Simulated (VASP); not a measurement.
All values below come from PBEsol GGA, VASP's PBE PAW potentials (set 64) (plane waves; VASP). For the first row: Numerical set-up: 520 eV cut-off, 8×8×5 Γ-centred mesh, tetrahedra with Blöchl corrections, potentials Mg Al C.

```csv
system,energy (eV/atom)
Al2MgC2 (space group P-3m1),-5.9222
Mg (hcp),-1.7188
Al (fcc),-4.0979
C (graphite),-9.6457
```

The references are the elements' solids at the same level; no temperature or zero-point terms are added.  Without a dispersion term in the relaxation, distances and binding between the weakly bound layers, chains or molecules are unreliable, and so is what depends on them.

Problem. What is the formation energy per atom of Al2MgC2?

Solution. The references average (1×(-1.7188) + 2×(-4.0979) + 2×(-9.6457))/5 = -5.8412 eV, so the formation energy is -5.9222 − (-5.8412) = -0.081 eV/atom.
